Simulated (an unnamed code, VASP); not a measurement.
# SnSe2 in two plane-wave programs, part 2 of 2

Aim: how closely do two programs agree when they are given the same cell, functional and k mesh? Of the first pair: The structure shown is the start of the unnamed-code relaxation below; VASP solves that cell, so the two are compared at the walk's first step.

VASP 6.6.1 and the unnamed code.

So far: Set-up; the unnamed code: relaxation, r2SCAN with D3(BJ); VASP: single point, r2SCAN with D3(BJ), start cell, pair 1.

### Step 3. VASP: single point, r2SCAN with D3(BJ), start cell, pair 1 (continued)

Level of this step: r2SCAN with D3(BJ); plane waves and PAW (Se, Sn_d) (VASP).

Numbers of over 12 decimals in the logs are rounded to 6 here.

Parts of OUTCAR (step 3):

```text
ion  position               nearest neighbor table
   1  0.333  0.667  0.000-   3 2.68   3 2.68   3 2.68
   2  0.667  0.333  0.518-   3 2.68   3 2.68   3 2.68
   3  0.000  0.000  0.259-   1 2.68   2 2.68   1 2.68   2 2.68   1 2.68   2 2.68

  LATTYP: Found a hexagonal cell.
 ALAT       =     3.7400000000
 C/A-ratio  =     1.6417112299

 Subroutine GETGRP returns: Found 12 space group operations
 (whereof  6 operations were pure point group operations)

The static configuration has the point symmetry C_3v.
 The point group associated with its full space group is D_3d.

 Found     35 irreducible k-points:

   k-points           NKPTS =     35   k-points in BZ     NKDIM =     35   number of bands    NBANDS=     19

   dimension x,y,z NGX =    28 NGY =   28 NGZ =   42
   dimension x,y,z NGXF=    56 NGYF=   56 NGZF=   84

   ENCUT  =  440.0 eV  32.34 Ry    5.69 a.u.   6.40  6.40 10.50*2*pi/ulx,y,z

   NELECT =      26.0000    total number of electrons

 k-points in reciprocal lattice and weights: Automatic mesh
   0.00000000  0.00000000  0.00000000       0.004
   0.12500000  0.00000000  0.00000000       0.023
   0.25000000  0.00000000  0.00000000       0.023
   0.37500000  0.00000000  0.00000000       0.023
   0.50000000  0.00000000  0.00000000       0.012
   0.12500000  0.12500000  0.00000000       0.023
   0.25000000  0.12500000  0.00000000       0.047
   0.37500000  0.12500000  0.00000000       0.047
   0.25000000  0.25000000  0.00000000       0.023
[...]
0.25000000  0.25000000  0.50000000       0.023
   0.37500000  0.25000000  0.50000000       0.023

 average (electrostatic) potential at core
       1 -57.4356       2 -57.4356       3-107.9944

 E-fermi :   4.8204

 k-point     1 :       0.0000    0.0000    0.0000
  band No.  band energies     occupation
    ...
      9       3.7934      2.00000
     10       3.7934      2.00000
     11       4.0525      2.00000
     12       4.0525      2.00000
     13       4.1006      2.00000
     14       6.0223      0.00000
     15       8.0967      0.00000
     16       9.5582      0.00000
     17       9.5582      0.00000
     18      12.8940      0.00000
    ...

 k-point     2 :       0.1250    0.0000    0.0000
  band No.  band energies     occupation
    ...
      9       2.2860      2.00000
     10       3.1899      2.00000
     11       3.2165      2.00000
     12       4.1965      2.00000
     13       4.2904      2.00000
     14       6.9605      0.00000
     15       8.6945      0.00000
     16       9.3935      0.00000
     17       9.8375      0.00000
     18      12.5773      0.00000
    ...

 k-point     3 :       0.2500    0.0000    0.0000
  band No.  band energies     occupation
    ...
      9       0.5803      2.00000
     10       1.8487      2.00000
     11       2.4325      2.00000
     12       3.9662      2.00000
     13       4.2565      2.00000
     14       6.7131      0.00000
     15       8.8678      0.00000
     16      10.1721      0.00000
     17      10.4974      0.00000
     18      11.3180      0.00000
    ...

 Edisp (eV)   -0.52841

  Total       1.87608     1.87608     0.78513    -0.00000     0.00000     0.00000
  in kB      40.41278    40.41278    16.91255    -0.00000     0.00000     0.00000
  external pressure =       32.58 kB  Pullay stress =        0.00 kB

  energy-cutoff  :      440.00
  volume of cell :       74.38
      direct lattice vectors                 reciprocal lattice vectors
     3.740000000  0.000000000  0.000000000     0.267379679  0.154371730  0.000000000
    -1.870000000  3.238935000  0.000000000     0.000000000  0.308743460  0.000000000
     0.000000000  0.000000000  6.140000000     0.000000000  0.000000000  0.162866450

 POSITION                                       TOTAL-FORCE (eV/Angst)
 -----------------------------------------------------------------------------------
     -0.00000      2.15929      0.00000        -0.000000      0.000000     -0.070752
      1.87000      1.07964      3.18000         0.000000     -0.000000      0.070752
      0.00000      0.00000      1.59000        -0.000000     -0.000000      0.000000
 -----------------------------------------------------------------------------------
    total drift:                               -0.000000     -0.000000     -0.000595

  FREE ENERGIE OF THE ION-ELECTRON SYSTEM (eV)
  ---------------------------------------------------
  free  energy   TOTEN  =       -55.0758567056 eV

  energy  without entropy=      -55.0758567056  energy(sigma->0) =      -55.07585671

 total charge
# of ion       s       p       d       tot
------------------------------------------
    1        1.482   2.378   0.031   3.891
    2        1.482   2.378   0.031   3.891
    3        1.016   1.090  10.124  12.230
--------------------------------------------------
tot          3.981   5.846  10.186  20.013

[... 3 further parts left out ...]
```

The run ends at a pressure of 3.26 GPa, with forces up to 0.071 eV/Å.

### Step 4. Comparison

Known differences besides the potentials themselves: VASP keeps PBE cores, the unnamed code makes them for the functional; fixed occupations in the unnamed code, narrow Gaussian smearing in VASP; the data sets hold 46 valence electrons in the unnamed code (on its default PAW (the set named soft_2) files) and 26 in VASP; the cutoff is 500 eV in the unnamed code and 440 eV in VASP. Total energies have different zeros and are not compared.

Forces (eV/Å; atoms numbered as in POSCAR):

```
atom       unnamed x, y, z          VASP x, y, z
 Se1  0.000, 0.000, -0.056  0.000, 0.000, -0.071
 Se2   0.000, 0.000, 0.056   0.000, 0.000, 0.071
 Sn3   0.000, 0.000, 0.000   0.000, 0.000, 0.000
```

The forces differ by 7.2 meV/Å r.m.s., which is 21.5 % of the r.m.s. force of 0.033 eV/Å (both taken over all components).

### Step 5. The unnamed code: relaxation, r2SCAN with D3(BJ)

This run makes the geometry at which the two programs are then compared. The cell compared in this pair holds 76.76 Å³, against 74.38 Å³ for the pair before.

The structure compared here is the end of the unnamed-code relaxation.

This is the run of step 2 again, met here at its other cell.

### Step 6. VASP: single point, r2SCAN with D3(BJ), cell relaxed in part, pair 2

The same cell, functional and mesh now go to VASP, with its own data sets.

File INCAR:

```
SYSTEM = SnSe2
PREC = Accurate
ENCUT = 550
EDIFF = 1E-06
NELM = 120
ISMEAR = 0
SIGMA = 0.01
LREAL = .FALSE.
ALGO = Normal
METAGGA = R2SCAN
IVDW = 12
VDW_S6 = 1
VDW_S8 = 0.78981345
VDW_A1 = 0.49484001
VDW_A2 = 5.73083694
LASPH = .TRUE.
NBANDS = 19
LORBIT = 11
LWAVE = .FALSE.
LCHARG = .FALSE.
ISIF = 2
GGA_COMPAT = .FALSE.
EFERMI = MIDGAP
LMIXTAU = .TRUE.
KPAR = 2
```

File POSCAR:

```
SnSe2
1.0
    3.7400000000      0.0000000000      0.0000000000
   -1.8700000000      3.2389350102      0.0000000000
    0.0000000000      0.0000000000      6.3365641401
Se Sn
2 1
Direct
    0.3333333333      0.6666666667      0.0063097349
    0.6666666667      0.3333333333      0.5116055745
    0.0000000000      0.0000000000      0.2589576547
```

File KPOINTS:

```
Automatic mesh
0
Gamma
8 8 4
0 0 0
```

The projector-augmented-wave data sets are Se and Sn_d (PBE family, release 64).

Started as:

```
$ mpirun -np 2 vasp_std
```

What it wrote:

```text
[banner, memory and clock lines left out]
running    2 mpi-ranks, on    1 nodes
[...]
[... a notice as in an earlier step ...]

 LDA part: xc-table for (None), standard interpolation
 POSCAR, INCAR and KPOINTS ok, starting setup
[...]
entering main loop
       N       E                     dE             d eps       ncg     rms          rms(c)
DAV:   1     0.169782814562E+03    0.16978E+03   -0.13165E+04  1339   0.167E+03
DAV:   2    -0.328723241246E+02   -0.20266E+03   -0.19675E+03  1403   0.411E+02
DAV:   3    -0.581042561170E+02   -0.25232E+02   -0.24472E+02  1632   0.125E+02
DAV:   4    -0.589728306310E+02   -0.86857E+00   -0.86698E+00  1603   0.240E+01
[...]
DAV:  16    -0.545760072713E+02    0.14679E-04   -0.14707E-04  1450   0.108E-01    0.265E-02
DAV:  17    -0.545760196279E+02   -0.12357E-04   -0.74003E-06  1506   0.192E-02    0.240E-02
DAV:  18    -0.545760197694E+02   -0.14154E-06   -0.26745E-06  1177   0.183E-02
   1 F= -.55087038E+02 E0= -.55087038E+02  d E =0.000000E+00
```

OUTCAR, selected parts (step 6):

```text
 Edisp (eV)   -0.51102

  Total       1.61450     1.61450     0.09255    -0.00000     0.00000     0.00000
  in kB      33.69939    33.69939     1.93172    -0.00000     0.00000     0.00000
  external pressure =       23.11 kB  Pullay stress =        0.00 kB

 POSITION                                       TOTAL-FORCE (eV/Angst)
 -----------------------------------------------------------------------------------
     -0.00000      2.15929      0.03998        -0.000000      0.000000     -0.013547
      1.87000      1.07965      3.24182         0.000000      0.000000      0.013547
      0.00000      0.00000      1.64090         0.000000      0.000000     -0.000000
 -----------------------------------------------------------------------------------
    total drift:                                0.000000      0.000000      0.000157

  FREE ENERGIE OF THE ION-ELECTRON SYSTEM (eV)
  ---------------------------------------------------
  free  energy   TOTEN  =       -55.0870376519 eV

  energy  without entropy=      -55.0870376519  energy(sigma->0) =      -55.08703765

[... 1 part as in an earlier step ...]

[... 2 further parts left out ...]
[key lines of the parts left out:]
E-fermi :   4.4479
```

The run ends at a pressure of 2.31 GPa, with forces up to 0.014 eV/Å.

### Step 7. Comparison

What differs besides the data sets and the points named for the pairs above, as far as they apply: the data sets hold 46 valence electrons in the unnamed code (on its default PAW (the set named soft_2) files) and 26 in VASP; the cutoff is 500 eV in the unnamed code and 550 eV in VASP; the unnamed code's pressure holds a Pulay correction, VASP's none. Total energies have different zeros and are not compared.

Compared:

```
              quantity  unnamed  VASP  difference
        pressure (GPa)    2.14   2.31       -0.17
gap on the k mesh (eV)   0.876  0.878      -0.002
```

The largest component of a force difference here is 15 meV/Å. A gap on the mesh is an upper bound, since the band edges may lie between its points.

### Step 8. Summary of results

| Item | Value |
| --- | --- |
| r.m.s. force difference (single point, r2SCAN with D3(BJ), start cell, pair 1) | 7.2 meV/Å |
| difference in gap on the k mesh (single point, r2SCAN with D3(BJ), cell relaxed in part, pair 2) | -0.0021 eV |
| r.m.s. force difference (single point, r2SCAN with D3(BJ), cell relaxed in part, pair 2) | 6.9 meV/Å |

In words: The r.m.s. force difference is 7.2 meV/Å (single point, r2SCAN with D3(BJ), start cell, pair 1), within the 12 meV/Å picked in this series as the mark of a large difference. The data sets hold unlike numbers of valence electrons (46 in the unnamed code and 26 in VASP), so part of the differences may come from the potentials. How closely two codes agree says nothing of how well the functional describes the real material.

[Lines on the potential files, build, host, timing and source positions are cut from VASP's logs without a mark.]

[Logs are printed without paths, hosts, clocks, repeated set-up lines and the standing remarks that a program may print on its own settings, such as how far it seeks lower states.]

[Hosts, paths, dates, database ids (printed as entryN), source tags and the programs' standing remarks are cut or masked in the printed files.]

[VASP runs that did not converge can be left out without a line of their own.]
